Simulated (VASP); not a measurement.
Here is a VASP 6.6.1 calculation.

The input INCAR:

```
SYSTEM = Ga2SbAs
ALGO = Fast
EDIFF = 1E-7
ENCUT = 520
GGA = PS
ISIF = 2
ISMEAR = 0
LASPH = .True.
LCHARG = .True.
LELF = .True.
LREAL = .False.
LVHAR = .True.
LWAVE = .False.
NBANDS = 46
NELM = 100
PREC = Accurate
SIGMA = 0.1
```

The input KPOINTS:

```
k-points
0
Gamma
  4 4 4
  0 0 0
```

The input POSCAR:

```
Ga2SbAs
1.0
   -2.9372500000      2.9372500000      0.0000000000
   -2.9372500000     -5.8745000000      2.9372500000
    2.9372500000      2.9372500000      5.8745000000
Ga Sb As
4 2 2
Direct
    0.0000000000      0.0000000000      0.0000000000
    0.7500000000      0.5000000000      0.2500000000
    0.5000000000      0.0000000000      0.5000000000
    0.2500000000      0.5000000000      0.7500000000
    0.1875000000      0.3750000000      0.0625000000
    0.9375000000      0.8750000000      0.3125000000
    0.6875000000      0.3750000000      0.5625000000
    0.4375000000      0.8750000000      0.8125000000
```

Potentials or basis: VASP PAW PBE potentials, release 64 (Ga_d, Sb, As).

Run with:

```sh
$ cat potpaw_PBE.64/Ga_d/POTCAR potpaw_PBE.64/Sb/POTCAR potpaw_PBE.64/As/POTCAR > POTCAR
$ mpirun -np 1 vasp_std > vasp.out
```

Task: Predict the largest force.

Result: 1.308 eV/Å.

Task: Estimate the band gap on the k mesh.

Result: 0.22 eV, direct.

Forces on the atoms (eV/Å):
```
Ga  -0.007 -0.007 -1.308
Ga   0.663  0.663  0.640
Ga   0.001  0.001  1.291
Ga  -0.680 -0.680 -0.653
Sb   0.032  0.032 -0.008
Sb   0.038  0.038  0.120
As  -0.022 -0.022  0.004
As  -0.026 -0.026 -0.086
```

Caveat: the PAW data sets were made with another functional, which shifts forces and pressure a little; spin-orbit coupling is left out, which moves the levels of the heavy elements. A k mesh can miss the band edges.

Time and hardware: the PBEsol single point behind this (8 atoms in its input) needed 2.6 min of wall time on one MPI rank of AMD EPYC 9R45 (Zen 5). The host was shared, so the time is rough.
